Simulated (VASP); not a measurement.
Level of theory: RPBE GGA, VASP's PBE PAW potentials (set 64) (plane waves; VASP).

VASP input:

INCAR:
```
LASPH  =  T   ! aspherical one-centre terms
EDIFF  =  1E-6
GGA  =  RP   ! RPBE
NSW  =  60   ! most ionic steps
LMAXMIX  =  4
PREC  =  Accurate
LREAL  =  F
EDIFFG  =  -0.02
IBRION  =  2   ! conjugate gradients
LCHARG  =  F
ALGO  =  Normal
SYSTEM  =  ZrB2
LWAVE  =  F
ISIF  =  3
SIGMA  =  0.1   ! width (eV)
ENCUT  =  520
NELM  =  100   ! most electronic steps
ISMEAR  =  1   ! Methfessel-Paxton
```

### POSCAR
```
ZrB2
1.0
  1.5948349625  -2.7623356635   0.0000000000
  1.5948349625   2.7623356635   0.0000000000
  0.0000000000   0.0000000000   3.5557910850
Zr B
1 2
direct
  0.0000000000   0.0000000000   0.0000000000
  0.3333330000   0.6666670000   0.5000000000
  0.6666670000   0.3333330000   0.5000000000
```

File KPOINTS:
```
Automatic mesh
0
Gamma
10 10 8
0 0 0
```

POTCAR, in this order: Zr_sv B (PBE.64 set). Program: vasp_std.

Output

**OSZICAR**
```
       N       E                     dE             d eps       ncg     rms          rms(c)
DAV:   1     0.114049687919E+03    0.11405E+03   -0.98792E+03  1820   0.138E+03
DAV:   2    -0.203674645413E+02   -0.13442E+03   -0.12911E+03  2135   0.339E+02
DAV:   3    -0.262842656727E+02   -0.59168E+01   -0.57936E+01  2869   0.611E+01
DAV:   4    -0.264296544586E+02   -0.14539E+00   -0.14533E+00  2289   0.890E+00
DAV:   5    -0.264329666259E+02   -0.33122E-02   -0.33120E-02  2825   0.108E+00    0.206E+01
DAV:   6    -0.239043648320E+02    0.25286E+01   -0.74361E+00  2188   0.193E+01    0.819E+00
DAV:   7    -0.238746624738E+02    0.29702E-01   -0.85251E-01  2777   0.610E+00    0.284E+00
DAV:   8    -0.238768952084E+02   -0.22327E-02   -0.89550E-02  2213   0.276E+00    0.754E-01
DAV:   9    -0.238743699798E+02    0.25252E-02   -0.15803E-02  2316   0.104E+00    0.146E-01
DAV:  10    -0.238743629872E+02    0.69925E-05   -0.84752E-04  2342   0.273E-01    0.399E-02
DAV:  11    -0.238743815343E+02   -0.18547E-04   -0.34428E-05  2450   0.730E-02    0.115E-02
DAV:  12    -0.238743813303E+02    0.20397E-06   -0.15926E-06  1692   0.139E-02
   1 F= -.23874381E+02 E0= -.23874312E+02  d E =-.238744E+02
       N       E                     dE             d eps       ncg     rms          rms(c)
DAV:   1    -0.238754014316E+02   -0.10199E-02   -0.54174E-02  1920   0.235E+00    0.162E-01
DAV:   2    -0.238749066177E+02    0.49481E-03   -0.13558E-03  2105   0.315E-01    0.884E-02
DAV:   3    -0.238747016292E+02    0.20499E-03   -0.52165E-04  2090   0.207E-01    0.285E-02
DAV:   4    -0.238747029218E+02   -0.12926E-05   -0.14732E-05  2176   0.342E-02    0.104E-02
DAV:   5    -0.238747033798E+02   -0.45803E-06   -0.87043E-07  1450   0.108E-02
   2 F= -.23874703E+02 E0= -.23874631E+02  d E =-.322050E-03
```

**OUTCAR**
```
------------------------ aborting loop because EDIFF is reached ----------------------------------------
  FORCE on cell =-STRESS in cart. coord.  units (eV):
  Direction    XX          YY          ZZ          XY          YZ          ZX
  --------------------------------------------------------------------------------------
  Total        0.0235641      0.0235641      0.0041877      0.0000000     -0.0000000     -0.0000000
  in kB        1.2055126      1.2055131      0.2142359      0.0000000     -0.0000000     -0.0000000
  external PRESSURE =       0.8750872 kB  Pullay stress =       0.0000000 kB
  volume of cell :       31.32
      direct lattice vectors                 reciprocal lattice vectors
     1.592475019 -2.758248120 -0.000000000     0.313976668 -0.181274482 -0.000000000
     1.592475019  2.758248120  0.000000000     0.313976668  0.181274482 -0.000000000
     0.000000000 -0.000000000  3.564956006     0.000000000 -0.000000000  0.280508370
 POSITION                                       TOTAL-FORCE (eV/Angst)
 -----------------------------------------------------------------------------------
      0.00000     -0.00000      3.56496         0.000000      0.000000     -0.000000
      1.59248      0.91942      1.78248         0.000000     -0.000000      0.000000
      1.59248     -0.91942      1.78248        -0.000000      0.000000      0.000000
 -----------------------------------------------------------------------------------
    total drift:                                0.000000     -0.000000      0.000000
  FREE ENERGIE OF THE ION-ELECTRON SYSTEM (eV)
  ---------------------------------------------------
  free  energy   TOTEN  =       -23.8747033798 eV

  energy  without entropy=      -23.8744862179  energy(sigma->0) =      -23.87463099

 reached required accuracy - stopping structural energy minimisation
```
(Selected blocks of OUTCAR.)

### CONTCAR
```
ZrB2
   1.00000000000000
     1.5924750194158617   -2.7582481200499664   -0.0000000000000000
     1.5924750194158617    2.7582481200499664    0.0000000000000000
     0.0000000000000000   -0.0000000000000000    3.5649560057825562
  Zr              B
     1     2
Direct
     0.0000000000000000    0.0000000000000000    1.0000000000000000
     0.3333330000000032    0.6666669999999968    0.5000000000000000
     0.6666669999999968    0.3333330000000032    0.5000000000000000
```

**OUTCAR**
```
 val. band max:       10.3025304759   @ k =   0.2000   0.2000   0.1250

 cond. band min:      10.4621340287   @ k =   0.0000   0.0000   0.2500


 Fermi energy:        10.3141491028

 k-point     1 :       0.0000    0.0000    0.0000
  band No.  band energies     occupation
      1     -38.3149      2.00000
      2     -16.4848      2.00000
      3     -15.9593      2.00000
      4     -15.9593      2.00000
      5      -2.2843      2.00000
      6       7.8542      2.00000
      7       7.8543      2.00000
      8       7.8619      2.00000
      9       8.0175      2.00000
     10      13.7345      0.00000
     11      13.7345      0.00000
     12      14.4805      0.00000
     13      14.4805      0.00000

 k-point     2 :       0.1000   -0.0000    0.0000
  band No.  band energies     occupation
      1     -38.3046      2.00000
      2     -16.4694      2.00000
      3     -16.0498      2.00000
      4     -15.9790      2.00000
      5      -2.0881      2.00000
      6       7.2746      2.00000
      7       7.8149      2.00000
      8       7.8520      2.00000
      9       8.0482      2.00000
     10      13.5046      0.00000
     11      13.6135      0.00000
     12      13.9045      0.00000
     13      14.0253      0.00000

 k-point     3 :       0.2000   -0.0000    0.0000
  band No.  band energies     occupation
      1     -38.2776      2.00000
      2     -16.4289      2.00000
      3     -16.2801      2.00000
      4     -16.0301      2.00000
      5      -1.5287      2.00000
      6       5.9981      2.00000
      7       7.3737      2.00000
      8       7.7906      2.00000
      9       8.3936      2.00000
     10      12.5676      0.00000
     11      13.3188      0.00000
     12      13.6747      0.00000
     13      14.2530      0.00000

 k-point     4 :       0.3000   -0.0000    0.0000
  band No.  band energies     occupation
      1     -38.2439      2.00000
      2     -16.5531      2.00000
      3     -16.3782      2.00000
...
```

The compound is ZrB2 in the AlB2 type structure. This run relaxes it. It is a metal: the "val. band max" and "cond. band min" in the log are only the levels on this k-mesh next to the Fermi energy, not the edges of a gap. Symmetry was kept, so distortions that lower it aren't found. The start is the result of an earlier pass.
